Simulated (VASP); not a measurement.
# Hf2Pd (Fm-3m) in VASP: further runs

Runs on Hf2Pd. Level: PBE. Tasks: single point, relaxation of cell and atoms.

All numbers are computed with VASP 6.6.1; they aren't measurements. Logs are shortened: lines on timing, memory, paths and dates and some standing lists are left out, and cuts for length are marked.

## (1) The cell of the first run

The structure is cubic, space group Fm-3m (No. 225). The conventional cell has a = 6.449 Å, b = 6.449 Å, c = 6.449 Å, α = 90.00°, β = 90.00°, γ = 90.00°. Hf (site symmetry -43m) has 4 Pd at 2.79 Å and 6 Hf at 3.22 Å within 3.7 Å. Pd (site symmetry m-3m) has 8 Hf at 2.79 Å within 3.7 Å.

The cell was generated, and may not be a known phase.

## (2) Single point, PBE

The input, INCAR:

```
PREC     = Accurate       # precision mode
ENCUT    = 520            # plane-wave cutoff, eV
EDIFF    = 1E-6           # SCF threshold, eV
ISMEAR   = 0              # smearing method
SIGMA    = 0.1            # smearing width, eV
LREAL    = False          # projectors in reciprocal space
LASPH    = True           # aspherical terms in the spheres
NELM     = 100            # most SCF steps
ALGO     = Normal         # electronic algorithm
ISIF     = 2              # what is computed and relaxed
LWAVE    = False          # write WAVECAR
LCHARG   = False          # write CHGCAR
GGA      = PE             # functional
NBANDS   = 22             # bands
```

The input, KPOINTS:

```
Automatic mesh
0
Gamma
  6 6 6
```

The input, POSCAR:

```
Hf2Pd
1.0
    0.0000000000      3.2245710592      3.2245710592
    3.2245710592      0.0000000000      3.2245710592
    3.2245710592      3.2245710592      0.0000000000
Hf Pd
2 1
Direct
    0.2500000000      0.2500000000      0.2500000000
    0.7500000000      0.7500000000      0.7500000000
    0.0000000000      0.0000000000      0.0000000000
```

Potentials or basis: VASP PAW PBE potentials, release 64 (Hf_pv, Pd).

Started as:

```bash
cat potpaw_PBE.64/Hf_pv/POTCAR potpaw_PBE.64/Pd/POTCAR > POTCAR
mpirun -np 1 vasp_std > vasp.out
```

OUTCAR:

```text
PREC = Accurate
   ENCUT = 520
   EDIFF = 1E-6
   ISMEAR = 0
   LREAL = False
   LASPH = True
   NELM = 100
   ISIF = 2
   GGA = PE

 ion  position               nearest neighbor table
   1  0.250  0.250  0.250-   3 2.79   3 2.79   3 2.79   3 2.79   2 3.22   2 3.22   2 3.22   2 3.22
                             2 3.22   2 3.22
   2  0.750  0.750  0.750-   3 2.79   3 2.79   3 2.79   3 2.79   1 3.22   1 3.22   1 3.22   1 3.22
                             1 3.22   1 3.22
   3  0.000  0.000  0.000-   2 2.79   2 2.79   2 2.79   1 2.79   1 2.79   1 2.79   2 2.79   1 2.79

  LATTYP: Found a face centered cubic cell.
 ALAT       =     6.4491421184

  Lattice vectors:

 A1 = (   0.0000000000,   3.2245710592,   3.2245710592)
 A2 = (   3.2245710592,   0.0000000000,   3.2245710592)
 A3 = (   3.2245710592,   3.2245710592,   0.0000000000)

Analysis of symmetry for initial positions (statically):
=====================================================================
 Subroutine PRICEL returns:
 Original cell was already a primitive cell.

 Routine SETGRP: Setting up the symmetry group for a
 face centered cubic supercell.

 Subroutine GETGRP returns: Found 48 space group operations
 (whereof 48 operations were pure point group operations)
 out of a pool of 48 trial point group operations.

The static configuration has the point symmetry O_h .

Analysis of symmetry for dynamics (positions and initial velocities):
=====================================================================
 Subroutine PRICEL returns:
 Original cell was already a primitive cell.

 Routine SETGRP: Setting up the symmetry group for a
 face centered cubic supercell.

 Subroutine GETGRP returns: Found 48 space group operations
 (whereof 48 operations were pure point group operations)
 out of a pool of 48 trial point group operations.

The dynamic configuration has the point symmetry O_h .

 Subroutine INISYM returns: Found 48 space group operations
 (whereof 48 operations are pure point group operations),
 and found     1 'primitive' translations

----------------------------------------------------------------------------------------

                                     Primitive cell

  volume of cell :      67.0573

  direct lattice vectors                    reciprocal lattice vectors
     0.000000000  3.224571059  3.224571059    -0.155059383  0.155059383  0.155059383
     3.224571059  0.000000000  3.224571059     0.155059383 -0.155059383  0.155059383
     3.224571059  3.224571059  0.000000000     0.155059383  0.155059383 -0.155059383

  length of vectors
     4.560232125  4.560232125  4.560232125     0.268570730  0.268570730  0.268570730

  position of ions in fractional coordinates (direct lattice)
     0.250000000  0.250000000  0.250000000
     0.750000000  0.750000000  0.750000000
     0.000000000  0.000000000  0.000000000

  ion indices of the primitive-cell ions
   primitive index   ion index
                 1           1
                 2           2
                 3           3

----------------------------------------------------------------------------------------

 KPOINTS: Automatic mesh

Automatic generation of k-mesh.
 Grid dimensions read from file:
 generate k-points for:    6    6    6

 Generating k-lattice:

  Cartesian coordinates                     Fractional coordinates (reciprocal lattice)
    -0.025843231  0.025843231  0.025843231     0.166666667  0.000000000  0.000000000
     0.025843231 -0.025843231  0.025843231     0.000000000  0.166666667  0.000000000
     0.025843231  0.025843231 -0.025843231     0.000000000  0.000000000  0.166666667

  Length of vectors
     0.044761788  0.044761788  0.044761788

  Shift w.r.t. Gamma in fractional coordinates (k-lattice)
     0.000000000  0.000000000  0.000000000

 Subroutine IBZKPT returns following result:
 ===========================================

 Found     16 irreducible k-points:

 Following reciprocal coordinates:
            Coordinates               Weight
  0.000000  0.000000  0.000000      1.000000
  0.166667  0.000000  0.000000      8.000000
  0.333333  0.000000  0.000000      8.000000
  0.500000  0.000000  0.000000      4.000000
  0.166667  0.166667  0.000000      6.000000
  0.333333  0.166667  0.000000     24.000000
[... 8 lines left out ...]
 -0.333333  0.333333  0.166667     24.000000
 -0.333333  0.500000  0.166667     12.000000
   k-points           NKPTS =     16   k-points in BZ     NKDIM =     16   number of bands    NBANDS=     22
   number of dos      NEDOS =    301   number of ions     NIONS =      3
   total plane-waves  NPLWV =  46656
   dimension x,y,z NGX =    36 NGY =   36 NGZ =   36
   dimension x,y,z NGXF=    72 NGYF=   72 NGZF=   72
   ions per type =               2   1
   NGX,Y,Z   is equivalent  to a cutoff of  13.12, 13.12, 13.12 a.u.
   NGXF,Y,Z  is equivalent  to a cutoff of  26.25, 26.25, 26.25 a.u.
 SYSTEM =  unknown system
   PREC   = accura    normal or accurate (medium, high low for compatibility)
   ISTART =      0    job   : 0-new  1-cont  2-samecut
   ICHARG =      2    charge: 1-file 2-atom 10-const
   ISPIN  =      1    spin polarized calculation?
   LNONCOLLINEAR =      F non collinear calculations
   LSORBIT =      F    spin-orbit coupling
   LASPH  =      T    aspherical Exc in radial PAW
   ENCUT  =  520.0 eV  38.22 Ry    6.18 a.u.   8.48  8.48  8.48*2*pi/ulx,y,z
   NELM   =    100;   NELMIN=  2; NELMDL= -5     # of ELM steps
   EDIFF  = 0.1E-05   stopping-criterion for ELM
   LREAL  =      F    real-space projection
   EDIFFG = 0.1E-04   stopping-criterion for IOM
   NSW    =      0    number of steps for IOM
   IBRION =     -1    ionic relax: 0-MD 1-quasi-New 2-CG
   NFREE  =      0    steps in history (QN), initial steepest desc. (CG)
   ISIF   =      2    stress and relaxation
   ISYM   =      2    0-nonsym 1-usesym 2-fastsym
   POTIM  = 0.5000    time-step for ionic-motion
   TEBEG  =    0.0;   TEEND  =   0.0 temperature during run
   PSTRESS=    0.0 pullay stress
   NELECT =      30.0000    total number of electrons
   NUPDOWN=      -1.0000    fix difference up-down
   EMIN   =  10.00;   EMAX   =-10.00  energy-range for DOS
   EFERMI =   0.00;   METHOD = LEGACY
   ISMEAR =     0;   SIGMA  =   0.10  broadening in eV -4-tet -1-fermi 0-gaus
   EFERMI_NEDOS =   21; number of points for ismear=-14 and -15
   IALGO  =     38    algorithm
   IMIX   =      4    mixing-type and parameters
     AMIX     =   0.40;   BMIX     =  1.00
     AMIX_MAG =   1.60;   BMIX_MAG =  1.00
  volume/ion in A,a.u.               =      22.35       150.84
  Fermi-wavevector in a.u.,A,eV,Ry     =   1.252084  2.366095 21.330032  1.567713
  Thomas-Fermi vector in A             =   2.386001
   LORBIT       =      0    0 simple, 1 ext, 2 COOP (PROOUT), +10 PAW based schemes
   GGA     = PE    functional components
   LHFCALC =     F    Hartree Fock is set to
   AEXX    =    0.0000 exact exchange contribution
   IVDW    =     0    specifies the selected vdW correction
   LEPSILON=     F    determine dielectric tensor
   LRPA    =     F    only Hartree local field effects (RPA)
 non-spin polarized calculation
 Gauss-broadening in eV      SIGMA  =   0.10
  energy-cutoff  :      520.00
  volume of cell :       67.06
 maximum number of plane-waves:      1821
 NGX is ok and might be reduce to    36
   NGX = 17   NGY = 17   NGZ = 17

 number of electron      29.9999998 magnetization

 Free energy of the ion-electron system (eV)
  ---------------------------------------------------
  ext. energy  EPLUGINS =         0.00000000
  ---------------------------------------------------
  free energy    TOTEN  =       -25.33921284 eV

  energy without entropy =      -25.32087879  energy(sigma->0) =      -25.33004582

 E-fermi :   5.4543     XC(G=0): -11.0318

 val. band max:        5.4045306431   @ k =  -0.3333   0.3333   0.0000
 cond. band min:       5.5144750366   @ k =   0.5000   0.3333   0.1667
 fundamental gap:      0.1099443935
 Fermi energy:         5.4543410140

 k-point     1 :       0.0000    0.0000    0.0000
  band No.  band energies     occupation
      1     -25.7442      2.00000
      2     -25.7442      2.00000
      3     -25.7442      2.00000
      4     -25.4606      2.00000
      5     -25.4606      2.00000
      6     -25.4606      2.00000
[... 14 lines left out ...]
     21      11.4369      0.00000
     22      11.4968      0.00000

 k-point     2 :       0.1667    0.0000    0.0000
  band No.  band energies     occupation
      1     -25.7263      2.00000
      2     -25.7260      2.00000
      3     -25.7260      2.00000
      4     -25.4855      2.00000
      5     -25.4805      2.00000
      6     -25.4805      2.00000
[... 14 lines left out ...]
     21      10.3180      0.00000
     22      10.3180      0.00000

 k-point     3 :       0.3333    0.0000    0.0000
  band No.  band energies     occupation
      1     -25.6796      2.00000
      2     -25.6757      2.00000
      3     -25.6757      2.00000
      4     -25.5460      2.00000
      5     -25.5340      2.00000
      6     -25.5340      2.00000
[... 14 lines left out ...]
     21       8.9607      0.00000
     22       8.9691      0.00000

 k-point     4 :       0.5000    0.0000    0.0000
  band No.  band energies     occupation
      1     -25.6203      2.00000
      2     -25.6122      2.00000
      3     -25.6088      2.00000
      4     -25.6088      2.00000
      5     -25.6024      2.00000
      6     -25.6024      2.00000
[... 14 lines left out ...]
     21       8.2841      0.00000
     22       8.3194      0.00000

 k-point     5 :       0.1667    0.1667    0.0000
  band No.  band energies     occupation
      1     -25.7518      2.00000
      2     -25.7518      2.00000
      3     -25.6604      2.00000
      4     -25.5543      2.00000
      5     -25.4541      2.00000
      6     -25.4541      2.00000
[... 217 lines left out ...]
 k-point    14 :       0.5000    0.3333    0.1667
  band No.  band energies     occupation
      1     -25.7787      2.00000
      2     -25.7258      2.00000
      3     -25.6837      2.00000
      4     -25.5297      2.00000
      5     -25.4973      2.00000
      6     -25.4334      2.00000
[... 14 lines left out ...]
     21       8.7894      0.00000
     22       9.7221      0.00000

 k-point    15 :      -0.3333    0.3333    0.1667
  band No.  band energies     occupation
      1     -25.7786      2.00000
      2     -25.7712      2.00000
      3     -25.6085      2.00000
      4     -25.6068      2.00000
      5     -25.4454      2.00000
      6     -25.4421      2.00000
[... 14 lines left out ...]
     21       8.6626      0.00000
     22       8.8653      0.00000

 k-point    16 :      -0.3333    0.5000    0.1667
  band No.  band energies     occupation
      1     -25.8140      2.00000
      2     -25.7869      2.00000
      3     -25.6915      2.00000
      4     -25.5216      2.00000
      5     -25.4267      2.00000
      6     -25.4096      2.00000
[... 14 lines left out ...]
     21       8.5325      0.00000
     22       8.7612      0.00000

------------------------ aborting loop because EDIFF is reached ----------------------------------------

  FORCE on cell =-STRESS in cart. coord.  units (eV):
  Direction    XX          YY          ZZ          XY          YZ          ZX
  --------------------------------------------------------------------------------------
  -------------------------------------------------------------------------------------
  Total       -0.1649263     -0.1649263     -0.1649263      0.0000000     -0.0000000      0.0000000
  in kB       -3.9405296     -3.9405296     -3.9405296      0.0000000     -0.0000000      0.0000000
  external PRESSURE =      -3.9405296 kB  Pullay stress =       0.0000000 kB

 VOLUME and BASIS-vectors are now :
 -----------------------------------------------------------------------------
  energy-cutoff  :      520.00
  volume of cell :       67.06
      direct lattice vectors                 reciprocal lattice vectors
     0.000000000  3.224571059  3.224571059    -0.155059383  0.155059383  0.155059383
     3.224571059  0.000000000  3.224571059     0.155059383 -0.155059383  0.155059383
     3.224571059  3.224571059  0.000000000     0.155059383  0.155059383 -0.155059383

 POSITION                                       TOTAL-FORCE (eV/Angst)
 -----------------------------------------------------------------------------------
      1.61229      1.61229      1.61229         0.000000     -0.000000      0.000000
      4.83686      4.83686      4.83686        -0.000000      0.000000     -0.000000
      0.00000      0.00000      0.00000        -0.000000     -0.000000     -0.000000
 -----------------------------------------------------------------------------------
    total drift:                                0.000000      0.000000      0.000000

  FREE ENERGIE OF THE ION-ELECTRON SYSTEM (eV)
  ---------------------------------------------------
  free  energy   TOTEN  =       -25.3392128411 eV

  energy  without entropy=      -25.3208787945  energy(sigma->0) =      -25.33004582
```

Wall time 14 s (1 thread of AMD EPYC 9R45 (Zen 5), shared host); peak memory 0.18 GiB.

Results:

```yaml
Free_energy: -25.3392 eV
Pressure: -0.4 GPa
Band_gap_on_the_k_mesh: zero (bands 15 and 16 overlap by 0.48 eV)
```

Caveat: spin-orbit coupling is left out, which moves the levels of the heavy elements.

## (3) Relaxation of cell and atoms, PBE

This run uses another cell than the first one, of 17.42 Å³/atom.

The input, INCAR:

```
SYSTEM = Hf2Pd
PREC     = Accurate       ! precision mode
ENCUT    = 600            ! plane-wave cutoff, eV
EDIFF    = 1E-6           ! SCF threshold, eV
ISMEAR   = 0              ! smearing method
SIGMA    = 0.1            ! smearing width, eV
LREAL    = .FALSE.        ! projectors in reciprocal space
LASPH    = .TRUE.         ! aspherical terms in the spheres
NELM     = 100            ! most SCF steps
ALGO     = Normal         ! electronic algorithm
ISIF     = 3              ! what is computed and relaxed
LWAVE    = .FALSE.        ! write WAVECAR
LCHARG   = .FALSE.        ! write CHGCAR
GGA      = PE             ! functional
IBRION   = 2              ! ionic algorithm
NSW      = 90             ! ionic steps
EDIFFG   = -0.04          ! ionic threshold
```

The input, KPOINTS:

```
regular mesh
0
G
  6 6 6
  0 0 0
```

The input, POSCAR:

```
Hf2Pd
1.0
    0.0000000000      2.9676531500      2.9676531500
    2.9676531500      0.0000000000      2.9676531500
    2.9676531500      2.9676531500      0.0000000000
Hf Pd
2 1
Direct
    0.2500000000      0.2500000000      0.2500000000
    0.7500000000      0.7500000000      0.7500000000
    0.0000000000      0.0000000000      0.0000000000
```

Potentials or basis: VASP PAW PBE potentials, release 64 (Hf_pv, Pd).

Started as:

```bash
cat potpaw_PBE.64/Hf_pv/POTCAR potpaw_PBE.64/Pd/POTCAR > POTCAR
mpirun -np 1 vasp_std > vasp.out
```

Wall time 51 s (1 thread of AMD EPYC 9R45 (Zen 5), shared host); peak memory 0.2 GiB.

Results (log left out):

```yaml
Free_energy: -25.3354 eV
Relaxed_volume: 22.27 Å³/atom
Relaxed_cell: a = 4.555 Å, b = 4.555 Å, c = 4.555 Å, α = 60.00°, β = 60.00°, γ = 60.00°
Space_group_after_relaxing_to_0.1_Å: Fm-3m (No. 225)
Energy_gained_by_relaxing: 588.6 meV/atom
Ionic_steps: 5
Pressure_after_relaxing: 0.0 GPa
Band_gap_on_the_k_mesh: zero (bands 15 and 16 overlap by 0.48 eV)
```

The path:
```
step  energy change (eV)  largest force (eV/Å)  pressure (GPa)  volume (Å³)
   1              0.0000                0.0000           47.60        52.27
   2              1.4510                0.0000          -19.91       102.02
   3             -1.7476                0.0000           -3.03        68.69
   4             -1.7645                0.0000           -0.84        67.31
   5             -1.7658                0.0000            0.04        66.82
```

Final structure:
```
Hf Pd
1.0
     0.00000    3.22068    3.22068
     3.22068    0.00000    3.22068
     3.22068    3.22068    0.00000
Hf Pd
2 1
Direct
  0.25000 0.25000 0.25000
  0.75000 0.75000 0.75000
  0.00000 0.00000 0.00000
```

Levels at points of the mesh, in eV from the Fermi level:
| k point | band 12 | band 13 | band 14 | band 15 | band 16 | band 17 | band 18 | band 19 |
| --- | --- | --- | --- | --- | --- | --- | --- | --- |
| (0.00, 0.00, 0.00) | -4.10 | -1.58 | -1.58 | -1.58 | 0.29 | 0.29 | 4.56 | 4.56 |
| (0.50, 0.00, 0.00) | -3.84 | -3.35 | -0.31 | -0.31 | 1.32 | 1.36 | 1.36 | 1.64 |
| (0.50, 0.50, 0.00) | -3.73 | -3.13 | -0.71 | 0.11 | 0.65 | 1.31 | 1.31 | 2.11 |

Caveat: the volume moved by over 15 % at a fixed basis, so the end points are rough; spin-orbit coupling is left out, which moves the levels of the heavy elements.

The gap in the log of VASP goes by the Fermi energy; the results here count the filled bands.